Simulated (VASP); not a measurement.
Given:

```yaml
crystal:
  lattice:
    - [0.00000, 2.91692, 2.91692]
    - [2.91692, 0.00000, 2.91692]
    - [2.91692, 2.91692, 0.00000]
  atoms:
    - { symbol: Hg, position: [0.00000, 0.00000, 0.00000] }
    - { symbol: S, position: [0.25000, 0.25000, 0.25000] }
```

Computed with rev-vdW-DF2, VASP's PBE PAW potentials (set 64) (plane waves; VASP). Numerical set-up: 520 eV cut-off, 11×11×11 Γ-centred mesh, first-order Methfessel-Paxton smearing of 0.10 eV, potentials Hg S.

Give the stress tensor in GPa (positive for a compressed cell).

```
3.91  0.00  0.00
0.00  3.91  0.00
0.00  0.00  3.91
```
The pressure is its mean diagonal, 3.91 GPa.

The compound is HgS in the zinc blende structure, metacinnabar; cinnabar is the stable form. This cell is one point of a volume scan, at 0.94 of the reference volume.
